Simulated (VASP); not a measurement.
VASP runs on BeS (zinc blende) share one base input (PBE GGA, plane waves, VASP's PBE PAW potentials (set 64)) and change the settings named in each case.

### INCAR
```
SYSTEM = BeS
PREC = Accurate; ENCUT = 400; LREAL = .FALSE.
LASPH = .TRUE.
EDIFF = 1E-6; NELM = 100; ALGO = Normal
ISMEAR = 0; SIGMA = 0.05
GGA = PE
ISIF = 2
LWAVE = .FALSE.; LCHARG = .FALSE.
```

File KPOINTS:
```
Automatic mesh
0
Gamma
8 8 8
0 0 0
```

### POSCAR
```
BeS
1
    0.0000000000     2.4837000000     2.4837000000
    2.4837000000     0.0000000000     2.4837000000
    2.4837000000     2.4837000000     0.0000000000
Be S
1 1
Direct
  0.0000000000   0.0000000000   0.0000000000
  0.2500000000   0.2500000000   0.2500000000
```

POTCAR, in this order: Be S (PBE.64 set). Program: vasp_std.

```
change       electronic steps
-----------  ----------------
base run                   12
NBANDS = 5                 12
NBANDS = 6                 12
NBANDS = 12                12
NBANDS = 16                12
```

The compound is BeS in the zinc blende structure. The cell was not relaxed at this level.
